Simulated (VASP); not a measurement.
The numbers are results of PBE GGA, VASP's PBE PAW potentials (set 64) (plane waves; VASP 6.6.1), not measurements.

Input for VASP

POSCAR:
```
Eu
1
   -2.2040850000     2.2040850000     2.2040850000
    2.2040850000    -2.2040850000     2.2040850000
    2.2040850000     2.2040850000    -2.2040850000
Eu
1
Direct
  0.0000000000   0.0000000000   0.0000000000
```

**KPOINTS**
```
Regular mesh
0
Gamma
  5 5 5
0 0 0
```

INCAR:
```
! general
SYSTEM  = Eu
PREC    = Accurate
ENCUT   = 300
LREAL   = F
LASPH   = T

! electronic loop
EDIFF   = 1E-6
NELM    = 100
ALGO    = Normal
LMAXMIX = 6

! smearing
ISMEAR  = 0
SIGMA   = 0.272

! functional
GGA     = PE

! spin
ISPIN   = 2

! ions
ISIF    = 2

! output
LWAVE   = F
LCHARG  = F
LORBIT  = 11
```

POTCAR, in this order: Eu (PBE.64 set). Program: vasp_std. The INCAR's line for the spin-polarised start is left out here.

The run wrote:

OSZICAR:
```
       N       E                     dE             d eps       ncg     rms          rms(c)
DAV:   1     0.928016313601E+02    0.92802E+02   -0.51789E+03   664   0.161E+03
DAV:   2     0.148247917490E+01   -0.91319E+02   -0.84552E+02   888   0.173E+02
DAV:   3    -0.785888822615E+01   -0.93414E+01   -0.92808E+01   752   0.665E+01
DAV:   4    -0.906986749775E+01   -0.12110E+01   -0.12089E+01  1232   0.228E+01
DAV:   5    -0.909198235374E+01   -0.22115E-01   -0.22111E-01   912   0.291E+00    0.297E+01
DAV:   6    -0.124761106582E+02   -0.33841E+01   -0.31918E+00   792   0.130E+01    0.199E+01
DAV:   7    -0.114505840639E+02    0.10255E+01   -0.94508E-01   976   0.101E+01    0.994E+00
DAV:   8    -0.114880217822E+02   -0.37438E-01   -0.87461E-01   856   0.120E+01    0.536E+00
DAV:   9    -0.114329189812E+02    0.55103E-01   -0.15865E-01   928   0.526E+00    0.217E+00
DAV:  10    -0.114142267145E+02    0.18692E-01   -0.21929E-02   984   0.126E+00    0.123E+00
DAV:  11    -0.114109720672E+02    0.32546E-02   -0.58913E-03  1104   0.785E-01    0.691E-01
DAV:  12    -0.114100577680E+02    0.91430E-03   -0.16289E-03  1000   0.183E-01    0.549E-01
DAV:  13    -0.114099646019E+02    0.93166E-04   -0.94209E-04   976   0.326E-01    0.107E-01
DAV:  14    -0.114099721548E+02   -0.75529E-05   -0.84658E-05  1040   0.654E-02    0.480E-02
DAV:  15    -0.114099751396E+02   -0.29848E-05   -0.18432E-05   984   0.487E-02    0.537E-02
DAV:  16    -0.114099693653E+02    0.57743E-05   -0.98360E-06   984   0.347E-02    0.159E-02
DAV:  17    -0.114099697219E+02   -0.35657E-06   -0.47257E-07   728   0.577E-03
   1 F= -.11409970E+02 E0= -.11375201E+02  d E =-.695380E-01  mag=     7.2352
```

**OUTCAR**
```
------------------------ aborting loop because EDIFF is reached ----------------------------------------
  FORCE on cell =-STRESS in cart. coord.  units (eV):
  Direction    XX          YY          ZZ          XY          YZ          ZX
  --------------------------------------------------------------------------------------
  Total       -0.6368610     -0.6368610     -0.6368610     -0.0000000      0.0000000      0.0000000
  in kB      -23.8237563    -23.8237563    -23.8237563     -0.0000000      0.0000000      0.0000000
  external PRESSURE =     -23.8237563 kB  Pullay stress =       0.0000000 kB
  volume of cell :       42.83
      direct lattice vectors                 reciprocal lattice vectors
    -2.204085000  2.204085000  2.204085000     0.000000000  0.226851505  0.226851505
     2.204085000 -2.204085000  2.204085000     0.226851505  0.000000000  0.226851505
     2.204085000  2.204085000 -2.204085000     0.226851505  0.226851505  0.000000000
 POSITION                                       TOTAL-FORCE (eV/Angst)
 -----------------------------------------------------------------------------------
      0.00000      0.00000      0.00000         0.000000     -0.000000      0.000000
 -----------------------------------------------------------------------------------
    total drift:                                0.000000      0.000000     -0.000000
  FREE ENERGIE OF THE ION-ELECTRON SYSTEM (eV)
  ---------------------------------------------------
  free  energy   TOTEN  =       -11.4099697219 eV

  energy  without entropy=      -11.3404316911  energy(sigma->0) =      -11.37520071

 total charge

# of ion       s       p       d       f       tot
--------------------------------------------------
    1        2.084   5.686   0.300   6.626  14.696

 magnetization (x)

# of ion       s       p       d       f       tot
--------------------------------------------------
    1       -0.005  -0.084   0.121   6.624   6.655
```
(Selected blocks of OUTCAR.)

At this cut-off the stress carries a Pulay error, which pulls relaxed volumes low.  The run is ferromagnetic, the only collinear order that a one-atom cell can hold; real bcc europium orders in a spin spiral at low temperature.

The structure comes from a computed database's Eu entry; how it stands against other phases isn't given here. The cell was not relaxed at this level. The k-mesh is coarse (spacing up to 0.40 per Å, 2π included), so the numbers may not be converged in it. The run is one of a series of settings (KPOINTS 5×5×5 Γ-centred mesh against the base run), some of them coarse on purpose.
